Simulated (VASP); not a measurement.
Set up this calculation in VASP 6.6.1, as the native input.

```
Task                   : single point
Functional             : PBEsol
Potentials or basis    : VASP PAW PBE potentials, release 64 (Cd, Zn, O)
Cutoff                 : 600 eV
k mesh                 : 15 × 15 × 8
Occupations            : gaussian, width 0.1 eV
Spin                   : no spin polarisation
Dipole correction      : no
Further INCAR settings : ALGO = Normal; EDIFF = 1e-06; NBANDS = 26
```

The structure of ZnCdO2 lies in POSCAR:

```
ZnCdO2
1.0
    3.3698450240      0.0000000000      0.0000000000
   -1.6849225120      2.9183713976      0.0000000000
    0.0000000000      0.0000000000      5.6137396588
Cd Zn O
1 1 2
Direct
    0.6666666667      0.3333333333      0.5107015152
    0.3333333333      0.6666666667      0.0023125197
    0.6666666667      0.3333333333      0.9005721375
    0.3333333333      0.6666666667      0.3470338275
```

The input as run:

INCAR

```
SYSTEM = ZnCdO2
PREC = Accurate ; ENCUT = 600
EDIFF = 1E-6 ; ISMEAR = 0
SIGMA = 0.1 ; LREAL = .False.
LASPH = .True. ; NELM = 120
ALGO = Normal ; ISIF = 2
LWAVE = .False. ; LCHARG = .True.
GGA = PS ; LELF = .True.
LVHAR = .True. ; NBANDS = 26
GGA_COMPAT = .False.
```

KPOINTS

```
Automatic mesh
0
Gamma
  15 15 8
  0 0 0
```

Potentials or basis: VASP PAW PBE potentials, release 64 (Cd, Zn, O).

Launch:

```console
$ cat potpaw_PBE.64/Cd/POTCAR potpaw_PBE.64/Zn/POTCAR potpaw_PBE.64/O/POTCAR > POTCAR
$ mpirun -np 1 vasp_std > vasp.out
```

Results of the run:

- Pressure: 1.1 GPa
- Largest force: 0.066 eV/Å
- Band gap on the k mesh: zero (filled and empty bands touch)

Caveat: semilocal functionals underestimate gaps, so a narrow gap can read as zero; the PAW data sets were made with another functional, which shifts forces and pressure a little.

Run time: 3.5 min on 1 thread of AMD EPYC 9R45 96-Core Processor (Zen 5), with other jobs on the host, peak memory 0.41 GiB.
